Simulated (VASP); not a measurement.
KGaH6:

```
CELL_PARAMETERS angstrom
4.83172 0.00000 0.00000
0.00000 4.83172 0.00000
0.00000 0.00000 4.83172
ATOMIC_POSITIONS crystal
K 0.00000 0.00000 0.00000
Ga 0.50000 0.50000 0.50000
H 0.00000 0.50000 0.75198
H 0.50000 0.24802 0.00000
H 0.75198 0.00000 0.50000
H 0.00000 0.50000 0.24802
H 0.50000 0.75198 0.00000
H 0.24802 0.00000 0.50000
```

The cell was built by a generator and needn't be a form met in nature.

The cell isn't the ideal one: species swapped into the Nb6PdRh type (Pm-3, No. 200).

```yaml
Program: VASP 6.6.1
Task: relaxation of cell and atoms
Functional: PBE
Potentials_or_basis: VASP PAW PBE potentials, release 64 (K_sv, Ga_d, H)
Cutoff: 600 eV
k_mesh: 4 × 4 × 4
Occupations: gaussian, width 0.1 eV
Spin: no spin polarisation
```

At the start: pressure -6.6 GPa; volume 14.10 Å³/atom.

Task: Where does the relaxation end?

Result: Over 35 steps the energy falls by 912.5 meV/atom and the volume is 15.81 Å³/atom (+12.1 %); space group Pm-3 (No. 200, to 0.05 Å).

Step by step:
```csv
step,energy change (eV),largest force (eV/Å),pressure (GPa),volume (Å³)
1,0.0000,0.1140,-6.59,112.80
2,-0.3814,0.1049,-6.55,103.59
3,-1.2167,0.0912,-3.17,78.99
4,2.3494,0.3233,60.76,42.11
5,-1.2768,0.0654,-1.74,75.01
6,-1.2970,0.0550,0.36,70.95
7,-1.2974,0.0574,-0.06,71.67
8,-1.2993,0.0708,-0.05,71.69
9,-1.3074,0.1126,-0.01,71.76
10,-1.3351,0.2022,0.11,71.91
11,-1.4410,0.3989,0.46,72.22
12,-1.9092,0.9516,1.87,72.82
13,-4.2576,2.1869,5.86,74.04
14,125.8676,434.7111,173.17,76.51
15,-4.4473,2.2026,6.25,74.09
16,-4.5588,7.0499,23.34,75.29
17,-5.2011,2.0200,8.19,74.38
18,-5.9218,0.1451,13.32,74.83
19,-5.9183,0.4077,14.34,74.90
20,-5.9612,0.3136,13.83,75.36
21,-6.0788,0.0436,12.35,76.76
22,-6.2670,0.4435,9.67,79.62
23,-6.4768,1.2328,5.30,85.54
24,-6.3776,2.2397,-0.50,98.25
25,-6.5036,1.7228,2.57,90.43
26,-6.6456,1.6051,2.20,92.86
27,-6.9944,1.0995,1.51,100.40
28,-7.2369,0.8996,1.78,116.69
29,-7.2493,0.4049,1.61,113.44
30,-7.2494,0.4865,1.64,114.00
31,-7.2812,0.1750,0.88,117.80
32,-7.2947,0.2326,-0.05,123.33
33,-7.2949,0.1905,0.05,122.72
34,-7.2990,0.0794,0.02,124.77
35,-7.2999,0.0150,0.01,126.45
```

Final structure:
```xyz
8
Lattice="5.0193 0.0000 0.0000 0.0000 5.0193 0.0000 0.0000 0.0000 5.0193" Properties=species:S:1:pos:R:3 pbc="T T T"
K     0.0000    0.0000    0.0000
Ga    2.5096    2.5096    2.5096
H     0.0000    2.5096    4.6292
H     2.5096    0.3900    0.0000
H     4.6292    0.0000    2.5096
H     0.0000    2.5096    0.3900
H     2.5096    4.6292    0.0000
H     0.3900    0.0000    2.5096
```

The PBE cell relaxation behind this (8 atoms in its input) took 6.2 min of wall time on one MPI rank of Intel Xeon 6975P-C (Granite Rapids). The command was `mpirun -np 1 vasp_std > vasp.out`. The host was shared, so the time is rough.
